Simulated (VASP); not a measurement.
```xyz
2
Lattice="0.0000 2.2879 2.2879 2.2879 0.0000 2.2879 2.2879 2.2879 0.0000" Properties=species:S:1:pos:R:3 pbc="T T T"
Nb     0.0000     0.0000     0.0000
C      2.2879     2.2879     2.2879
```

Computed with PW91 GGA, VASP's PBE PAW potentials (set 64) (plane waves; VASP). Numerical set-up: 520 eV cut-off, 14×14×14 Γ-centred mesh, first-order Methfessel-Paxton smearing of 0.10 eV, potentials Nb_sv C.

Question: Give the stress tensor in GPa (positive for a compressed cell).

Answer: 
```
-15.40    0.00    0.00
  0.00  -15.40    0.00
  0.00    0.00  -15.40
```
The pressure is its mean diagonal, -15.40 GPa.

The compound is NbC in the rock salt structure. This cell is one point of a volume scan, at 1.06 of the reference volume. The electron count is odd and the run is not spin-polarised, which forces a metal.
